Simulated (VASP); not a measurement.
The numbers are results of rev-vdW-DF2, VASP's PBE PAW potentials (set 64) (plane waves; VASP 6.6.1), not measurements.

VASP input:

POSCAR:
```
Ge
1
    0.0000000000     2.8609584076     2.8609584076
    2.8609584076     0.0000000000     2.8609584076
    2.8609584076     2.8609584076     0.0000000000
Ge
2
Direct
  0.0000000000   0.0000000000   0.0000000000
  0.2500000000   0.2500000000   0.2500000000
```

INCAR:
```
! general
SYSTEM  =Ge
PREC    =Accurate
ENCUT   =520   ! plane-wave cut-off (eV)
LREAL   =.FALSE.
LASPH   =.TRUE.   ! aspherical one-centre terms
ICHARG  =11

! electronic loop
EDIFF   =1E-7   ! SCF stop (eV)
NELM    =100   ! most electronic steps
ALGO    =Normal   ! blocked Davidson
LMAXMIX =4   ! l cut-off of mixed one-centre charges

! smearing
ISMEAR  =0   ! Gaussian
SIGMA   =0.05

! functional
GGA     =MK
LUSE_VDW=.TRUE.
AGGAC   =0.0
PARAM1  =0.1234568
PARAM2  =0.7114
ZAB_VDW =-1.8867

! output
LWAVE   =.FALSE.
LCHARG  =.FALSE.
LORBIT  =11
```

File KPOINTS:
```
k-points along high-symmetry lines
15
Line-mode
Reciprocal
  0.000000   0.000000   0.000000 ! GAMMA
  0.500000   0.000000   0.500000 ! X

  0.500000   0.000000   0.500000 ! X
  0.625000   0.250000   0.625000 ! U

  0.375000   0.375000   0.750000 ! K
  0.000000   0.000000   0.000000 ! GAMMA

  0.000000   0.000000   0.000000 ! GAMMA
  0.500000   0.500000   0.500000 ! L

  0.500000   0.500000   0.500000 ! L
  0.500000   0.250000   0.750000 ! W

  0.500000   0.250000   0.750000 ! W
  0.500000   0.000000   0.500000 ! X
```

POTCAR, in this order: Ge_d (PBE.64 set). Program: vasp_std. Read from the step before: CHGCAR.

Output of the run:

OSZICAR:
```
       N       E                     dE             d eps       ncg     rms          rms(c)
DAV:   1     0.167934771124E+03    0.16793E+03   -0.15487E+04  3314   0.422E+03
DAV:   2     0.193544986262E+02   -0.14858E+03   -0.14641E+03  3274   0.524E+02
DAV:   3    -0.656049221281E+00   -0.20011E+02   -0.19637E+02  3598   0.145E+02
DAV:   4    -0.131600417321E+01   -0.65995E+00   -0.65170E+00  3632   0.294E+01
DAV:   5    -0.132857084119E+01   -0.12567E-01   -0.12547E-01  3600   0.416E+00
DAV:   6    -0.132895841798E+01   -0.38758E-03   -0.38751E-03  3730   0.657E-01
DAV:   7    -0.132897636599E+01   -0.17948E-04   -0.17948E-04  4002   0.129E-01
DAV:   8    -0.132897694507E+01   -0.57908E-06   -0.57921E-06  3740   0.199E-02
DAV:   9    -0.132897697694E+01   -0.31876E-07   -0.31721E-07  2958   0.421E-03
   1 F= -.13289770E+01 E0= -.13268545E+01  d E =-.424487E-02
```

**OUTCAR**
```
 val. band max:        4.5608036694   @ k =   0.0000   0.0000   0.0000

 cond. band min:       4.5837588251   @ k =   0.5000   0.5000   0.5000



 k-point     1 :       0.0000    0.0000    0.0000
  band No.  band energies     occupation
      1     -20.2580      2.00000
      2     -20.2580      2.00000
      3     -20.2580      2.00000
      4     -20.2238      2.00000
      5     -20.2238      2.00000
      6     -20.0315      2.00000
      7     -20.0315      2.00000
      8     -20.0315      2.00000
      9     -20.0207      2.00000
     10     -20.0207      2.00000
     11      -7.9806      2.00000
     12       4.1655      2.00000
     13       4.5608      1.21654
     14       4.5608      1.21654
     15       4.5608      1.21645
     16       7.0834      0.00000
     17       7.0834      0.00000
     18       7.0834      0.00000

 k-point     2 :       0.0357    0.0000    0.0357
  band No.  band energies     occupation
      1     -20.2590      2.00000
      2     -20.2585      2.00000
      3     -20.2585      2.00000
      4     -20.2231      2.00000
      5     -20.2216      2.00000
      6     -20.0366      2.00000
      7     -20.0308      2.00000
      8     -20.0308      2.00000
      9     -20.0213      2.00000
     10     -20.0171      2.00000
     11      -7.9605      2.00000
     12       3.6681      2.00000
     13       4.4636      1.99751
     14       4.4636      1.99751
     15       5.0513      0.00000
     16       7.0155      0.00000
     17       7.2061      0.00000
     18       7.2061      0.00000

 k-point     3 :       0.0714    0.0000    0.0714
  band No.  band energies     occupation
      1     -20.2612      2.00000
      2     -20.2599      2.00000
      3     -20.2599      2.00000
      4     -20.2211      2.00000
      5     -20.2158      2.00000
      6     -20.0460      2.00000
      7     -20.0288      2.00000
      8     -20.0288      2.00000
      9     -20.0231      2.00000
     10     -20.0121      2.00000
...
```

The density is held fixed in this step, so its total energy and stress have no physical meaning.

The compound is Ge in the diamond structure. It was relaxed first.

The two band edges printed above don't make a gap. With 28 electrons, 14 bands are filled, and band 15 meets bands 13 and 14 at Γ (4.5608 eV), so the gap is zero. The smearing leaves band 15 more than half full there, and it is counted as a valence band. Band 12 at Γ (4.1655 eV) is the s-like conduction level, which has sunk below the valence top. This closed gap is a failure of the functional at its own lattice constant, without spin–orbit coupling: real germanium is a semiconductor.
